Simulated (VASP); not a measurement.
Level of theory: revPBE GGA, VASP's PBE PAW potentials (set 64) (plane waves; VASP).

Input for VASP

File KPOINTS:
```
Automatic mesh
0
Gamma
7 7 7
0 0 0
```

INCAR:
```
SYSTEM = SnTe
PREC = Accurate
ENCUT = 520
EDIFF = 1E-7
NELM = 100
ALGO = Normal
LREAL = .FALSE.
LASPH = .TRUE.
ISMEAR = 0
SIGMA = 0.05
GGA = RE
LMAXMIX = 4
LWAVE = .FALSE.
LCHARG = .FALSE.
ISIF = 2
```

File POSCAR:
```
SnTe
3.2290470
  0.0000000000   0.9999998669   0.9999998669
  0.9999998669   0.0000000000   0.9999998669
  0.9999998669   0.9999998669   0.0000000000
Sn Te
1 1
direct
  0.0000000000   0.0000000000   0.0000000000
  0.5000000000   0.5000000000   0.5000000000
```

POTCAR, in this order: Sn_d Te (PBE.64 set). Program: vasp_std.

Output of the run:

**OSZICAR**
```
       N       E                     dE             d eps       ncg     rms          rms(c)
DAV:   1     0.122141097275E+03    0.12214E+03   -0.96882E+03   566   0.159E+03
DAV:   2     0.301704969654E+01   -0.11912E+03   -0.11688E+03   602   0.360E+02
DAV:   3    -0.676621983589E+01   -0.97833E+01   -0.97617E+01   710   0.966E+01
DAV:   4    -0.702438562351E+01   -0.25817E+00   -0.25805E+00   652   0.173E+01
DAV:   5    -0.703554756623E+01   -0.11162E-01   -0.11162E-01   778   0.339E+00    0.391E+00
DAV:   6    -0.696154392313E+01    0.74004E-01   -0.19607E-01   684   0.307E+00    0.247E+00
DAV:   7    -0.696432517057E+01   -0.27812E-02   -0.66052E-02   674   0.137E+00    0.897E-01
DAV:   8    -0.696610369622E+01   -0.17785E-02   -0.81793E-03   590   0.846E-01    0.174E-01
DAV:   9    -0.696626687571E+01   -0.16318E-03   -0.77504E-04   712   0.291E-01    0.510E-02
DAV:  10    -0.696632845412E+01   -0.61578E-04   -0.13983E-04   602   0.917E-02    0.262E-02
DAV:  11    -0.696634876313E+01   -0.20309E-04   -0.64290E-05   590   0.621E-02    0.202E-02
DAV:  12    -0.696634904954E+01   -0.28642E-06   -0.30549E-06   698   0.127E-02    0.115E-02
DAV:  13    -0.696634835459E+01    0.69495E-06   -0.98806E-07   584   0.687E-03    0.359E-03
DAV:  14    -0.696634839992E+01   -0.45332E-07   -0.43056E-07   604   0.714E-03
   1 F= -.69663484E+01 E0= -.69663484E+01  d E =-.998582E-14
```

### OUTCAR
```
------------------------ aborting loop because EDIFF is reached ----------------------------------------
  FORCE on cell =-STRESS in cart. coord.  units (eV):
  Direction    XX          YY          ZZ          XY          YZ          ZX
  --------------------------------------------------------------------------------------
  Total        0.0050356      0.0050356      0.0050356     -0.0000000      0.0000000     -0.0000000
  in kB        0.1198152      0.1198152      0.1198152     -0.0000000      0.0000000     -0.0000000
  external PRESSURE =       0.1198152 kB  Pullay stress =       0.0000000 kB
  volume of cell :       67.34
      direct lattice vectors                 reciprocal lattice vectors
     0.000000000  3.229046570  3.229046570    -0.154844469  0.154844469  0.154844469
     3.229046570  0.000000000  3.229046570     0.154844469 -0.154844469  0.154844469
     3.229046570  3.229046570  0.000000000     0.154844469  0.154844469 -0.154844469
 POSITION                                       TOTAL-FORCE (eV/Angst)
 -----------------------------------------------------------------------------------
      0.00000      0.00000      0.00000        -0.000000      0.000000      0.000000
      3.22905      3.22905      3.22905         0.000000     -0.000000     -0.000000
 -----------------------------------------------------------------------------------
    total drift:                               -0.000000      0.000000      0.000000
  FREE ENERGIE OF THE ION-ELECTRON SYSTEM (eV)
  ---------------------------------------------------
  free  energy   TOTEN  =        -6.9663483999 eV

  energy  without entropy=       -6.9663483999  energy(sigma->0) =       -6.96634840
```
(Selected blocks of OUTCAR.)

OUTCAR:
```
 val. band max:        5.8647253826   @ k =   0.4286   0.0000   0.0000

 cond. band min:       6.5461941369   @ k =   0.4286   0.0000   0.0000


 Fermi energy:         6.1142811082

 k-point     1 :       0.0000    0.0000    0.0000
  band No.  band energies     occupation
      1     -15.7919      2.00000
      2     -15.7919      2.00000
      3     -15.7917      2.00000
      4     -15.7917      2.00000
      5     -15.7917      2.00000
      6      -6.1217      2.00000
      7       1.2376      2.00000
      8       4.1919      2.00000
      9       4.1919      2.00000
     10       4.1919      2.00000
     11       9.3616      0.00000
     12       9.3616      0.00000
     13       9.3616      0.00000
     14      11.0359      0.00000

 k-point     2 :       0.1429    0.0000    0.0000
  band No.  band energies     occupation
      1     -15.7926      2.00000
      2     -15.7926      2.00000
      3     -15.7914      2.00000
      4     -15.7907      2.00000
      5     -15.7907      2.00000
      6      -5.9699      2.00000
      7       0.5522      2.00000
      8       4.2225      2.00000
      9       4.2225      2.00000
     10       4.6485      2.00000
     11       8.6150      0.00000
     12       8.6150      0.00000
     13       8.6237      0.00000
     14      11.0114      0.00000

 k-point     3 :       0.2857    0.0000    0.0000
  band No.  band energies     occupation
      1     -15.7943      2.00000
      2     -15.7943      2.00000
      3     -15.7909      2.00000
      4     -15.7884      2.00000
      5     -15.7884      2.00000
      6      -5.5597      2.00000
      7      -0.6862      2.00000
      8       4.3295      2.00000
      9       4.3295      2.00000
     10       5.3103      2.00000
     11       7.4724      0.00000
     12       7.4871      0.00000
     13       7.4871      0.00000
     14      11.6374      0.00000

 k-point     4 :       0.4286    0.0000    0.0000
  band No.  band energies     occupation
...
```

Unless said otherwise, spin-orbit coupling is left out, though it shifts the bands of the heavy elements here. The band edges printed are those on the 7×7×7 mesh, which misses the L point (0.5, 0, 0), where SnTe has its smallest gap, so they make the gap too wide.

The compound is SnTe in the rock salt structure, which distorts at low temperature. It was relaxed first, which changed the volume by +7 %.
